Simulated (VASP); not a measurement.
Consider the following.

```
CELL_PARAMETERS angstrom
      4.43071     0.00000     0.00000
     -2.21536     3.83711     0.00000
      0.00000     0.00000     9.74559
ATOMIC_POSITIONS crystal
  Hg 0.24173 0.00330 0.66959
  Hg 0.00025 0.24835 0.33433
  Hg 0.75770 0.74822 0.99857
  S  0.53695 0.00068 0.16142
  S  0.99907 0.54087 0.83757
  S  0.46431 0.45858 0.49852
```

The numbers are results of PBE GGA, VASP's PBE PAW potentials (set 64) (plane waves; VASP 6.6.1), not measurements. Numerical set-up: 300 eV cut-off, 5×5×2 Γ-centred mesh, Gaussian smearing of 0.010 eV, potentials Hg S.

Q: Estimate the energy per atom (σ→0), pressure.

A: 
The energy per atom (σ→0) is -2.270 eV/atom and the pressure is -1.03 GPa.

The absolute energy has meaning only against runs of the same code, potentials and settings.

The structure comes from a computed database's HgS entry, a phase known from measurement. The cell was not relaxed at this level, atoms are displaced from their ideal sites.
